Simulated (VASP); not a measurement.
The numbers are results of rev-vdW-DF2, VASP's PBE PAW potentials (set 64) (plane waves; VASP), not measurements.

VASP ran on this input.

### POSCAR
```
Mg2Ge
6.3779940
  0.0000000000   0.5000000206   0.5000000206
  0.5000000206   0.0000000000   0.5000000206
  0.5000000206   0.5000000206   0.0000000000
Mg Ge
2 1
Cartesian
  0.2500000103   0.2500000103   0.2500000103
  0.7500000310   0.7500000310   0.7500000310
  0.0000000000   0.0000000000   0.0000000000
```

**INCAR**
```
SYSTEM = Mg2Ge
PREC = Accurate; ENCUT = 520; LREAL = F
LASPH = T
EDIFF = 1E-7; NELM = 100; ALGO = Normal
LMAXMIX = 4
ISMEAR = -5
GGA = MK; LUSE_VDW = T; AGGAC = 0.0
PARAM1 = 0.1234568; PARAM2 = 0.7114; ZAB_VDW = -1.8867
ISIF = 2
LWAVE = F; LCHARG = T; LORBIT = 11
NEDOS = 601
LEFG = T
```

File KPOINTS:
```
Automatic mesh
0
Gamma
7 7 7
0 0 0
```

POTCAR, in this order: Mg Ge_d (PBE.64 set). Program: vasp_std.

What VASP printed:

**OUTCAR**
```
 ion  position               nearest neighbor table
   1  0.250  0.250  0.250-   3 2.76   3 2.76   3 2.76   3 2.76   2 3.19   2 3.19   2 3.19   2 3.19
                             2 3.19   2 3.19
   2  0.750  0.750  0.750-   3 2.76   3 2.76   3 2.76   3 2.76   1 3.19   1 3.19   1 3.19   1 3.19
                             1 3.19   1 3.19
   3  0.000  0.000  0.000-   2 2.76   2 2.76   2 2.76   1 2.76   1 2.76   1 2.76   2 2.76   1 2.76
  LATTYP: Found a face centered cubic cell.
 ALAT       =     6.3779942632
 Subroutine PRICEL returns:
 Original cell was already a primitive cell.
 Subroutine GETGRP returns: Found 48 space group operations
The static configuration has the point symmetry O_h .
The dynamic configuration has the point symmetry O_h .
 Subroutine INISYM returns: Found 48 space group operations
 Subroutine IBZKPT returns following result:
 Found     20 irreducible k-points:

 Following reciprocal coordinates:
            Coordinates               Weight
  0.000000  0.000000  0.000000      1.000000
  0.142857  0.000000  0.000000      8.000000
  0.285714  0.000000  0.000000      8.000000
  0.428571  0.000000  0.000000      8.000000
  0.142857  0.142857  0.000000      6.000000
  0.285714  0.142857  0.000000     24.000000
  0.428571  0.142857  0.000000     24.000000
 -0.428571  0.142857  0.000000     24.000000
 -0.285714  0.142857  0.000000     24.000000
 -0.142857  0.142857  0.000000     12.000000
  0.285714  0.285714  0.000000      6.000000
  0.428571  0.285714  0.000000     24.000000
 -0.428571  0.285714  0.000000     24.000000
 -0.285714  0.285714  0.000000     12.000000
  0.428571  0.428571  0.000000      6.000000
 -0.428571  0.428571  0.000000     12.000000
  0.428571  0.285714  0.142857     24.000000
 -0.428571  0.285714  0.142857     48.000000
 -0.428571  0.428571  0.142857     24.000000
 -0.285714  0.428571  0.142857     24.000000
   k-points           NKPTS =     20   k-points in BZ     NKDIM =     20   number of bands    NBANDS=     13
   number of dos      NEDOS =    601   number of ions     NIONS =      3
   total plane-waves  NPLWV =  46656
   dimension x,y,z NGX =    36 NGY =   36 NGZ =   36
   dimension x,y,z NGXF=    72 NGYF=   72 NGZF=   72
   ions per type =               2   1
   PREC   = accura    normal or accurate (medium, high low for compatibility)
   ISTART =      0    job   : 0-new  1-cont  2-samecut
   ICHARG =      2    charge: 1-file 2-atom 10-const
   ISPIN  =      1    spin polarized calculation?
   LNONCOLLINEAR =      F non collinear calculations
   LSORBIT =      F    spin-orbit coupling
   INIWAV =      1    electr: 0-lowe 1-rand  2-diag
   ENCUT  =  520.0 eV  38.22 Ry    6.18 a.u.   8.39  8.39  8.39*2*pi/ulx,y,z
   NELM   =    100;   NELMIN=  2; NELMDL= -5     # of ELM steps
   EDIFF  = 0.1E-06   stopping-criterion for ELM
   LREAL  =      F    real-space projection
   NLSPLINE    = F    spline interpolate recip. space projectors
   LMAXMIX     =    4 max onsite mixed and CHGCAR
   VOSKOWN=      0    Vosko Wilk Nusair interpolation
   EDIFFG = 0.1E-05   stopping-criterion for IOM
   NSW    =      0    number of steps for IOM
   NBLOCK =      1;   KBLOCK =      1    inner block; outer block
   IBRION =     -1    ionic relax: 0-MD 1-quasi-New 2-CG
   NFREE  =      0    steps in history (QN), initial steepest desc. (CG)
   ISIF   =      2    stress and relaxation
   ISYM   =      2    0-nonsym 1-usesym 2-fastsym
   TEIN   =    0.0    initial temperature
   TEBEG  =    0.0;   TEEND  =   0.0 temperature during run
   SMASS  =  -3.00    Nose mass-parameter (am)
   PSTRESS=    0.0 pullay stress
   NELECT =      18.0000    total number of electrons
   EFERMI =   0.00;   METHOD = LEGACY
   ISMEAR =    -5;   SIGMA  =   0.20  broadening in eV -4-tet -1-fermi 0-gaus
   IALGO  =     38    algorithm
   LDIAG  =      T    sub-space diagonalisation (order eigenvalues)
...
```

File OSZICAR:
```
       N       E                     dE             d eps       ncg     rms          rms(c)
DAV:   1     0.864249713932E+02    0.86425E+02   -0.90212E+03   535   0.235E+03
DAV:   2     0.704148936229E+01   -0.79383E+02   -0.77533E+02   535   0.427E+02
DAV:   3    -0.318758777544E+01   -0.10229E+02   -0.10119E+02   620   0.102E+02
DAV:   4    -0.352121640456E+01   -0.33363E+00   -0.33342E+00   610   0.192E+01
DAV:   5    -0.352831597734E+01   -0.70996E-02   -0.70993E-02   625   0.301E+00    0.333E+00
DAV:   6    -0.306967042971E+01    0.45865E+00   -0.71240E-01   625   0.511E+00    0.170E+00
DAV:   7    -0.298870582926E+01    0.80965E-01   -0.31469E-01   640   0.386E+00    0.559E-01
DAV:   8    -0.299102526030E+01   -0.23194E-02   -0.19376E-02   625   0.250E+00    0.135E-01
DAV:   9    -0.299095584600E+01    0.69414E-04   -0.14844E-03   655   0.770E-01    0.252E-02
DAV:  10    -0.299097624656E+01   -0.20401E-04   -0.66862E-05   570   0.742E-02    0.112E-02
DAV:  11    -0.299098095563E+01   -0.47091E-05   -0.93879E-06   595   0.244E-02    0.222E-03
DAV:  12    -0.299098114780E+01   -0.19217E-06   -0.10552E-06   660   0.874E-03    0.131E-03
DAV:  13    -0.299098101175E+01    0.13605E-06   -0.14233E-07   479   0.382E-03    0.316E-04
DAV:  14    -0.299098098343E+01    0.28319E-07   -0.21253E-08   355   0.116E-03
   1 F= -.29909810E+01 E0= -.29909810E+01  d E =0.000000E+00
```

OUTCAR:
```
------------------------ aborting loop because EDIFF is reached ----------------------------------------
  FORCE on cell =-STRESS in cart. coord.  units (eV):
  Direction    XX          YY          ZZ          XY          YZ          ZX
  --------------------------------------------------------------------------------------
  Total       -0.0047095     -0.0047095     -0.0047095      0.0000000      0.0000000     -0.0000000
  in kB       -0.1163294     -0.1163294     -0.1163294      0.0000000      0.0000000     -0.0000000
  external PRESSURE =      -0.1163294 kB  Pullay stress =       0.0000000 kB
  volume of cell :       64.86
      direct lattice vectors                 reciprocal lattice vectors
     0.000000000  3.188997132  3.188997132    -0.156789103  0.156789103  0.156789103
     3.188997132  0.000000000  3.188997132     0.156789103 -0.156789103  0.156789103
     3.188997132  3.188997132  0.000000000     0.156789103  0.156789103 -0.156789103
  FREE ENERGIE OF THE ION-ELECTRON SYSTEM (eV)
  ---------------------------------------------------
  free  energy   TOTEN  =        -2.9909809834 eV

  energy  without entropy=       -2.9909809834  energy(sigma->0) =       -2.99098098

 total charge

# of ion       s       p       d       tot
------------------------------------------
    1        0.182   0.138   0.024   0.344
    2        0.182   0.138   0.024   0.344
    3        1.115   1.388   9.962  12.465
--------------------------------------------------
tot          1.479   1.665  10.009  13.153

 Electric field gradients after diagonalization (V/A^2)
 (convention: |V_zz| > |V_xx| > |V_yy|)
----------------------------------------------------------------------
 ion       V_xx      V_yy      V_zz     asymmetry (V_yy - V_xx)/ V_zz
----------------------------------------------------------------------
   1       0.000     0.000    -0.000       0.000
   2       0.000     0.000    -0.000       0.000
   3       0.004     0.004    -0.007       0.000
```
(Selected blocks of OUTCAR.)

The compound is Mg2Ge in the antifluorite structure. It was relaxed first.
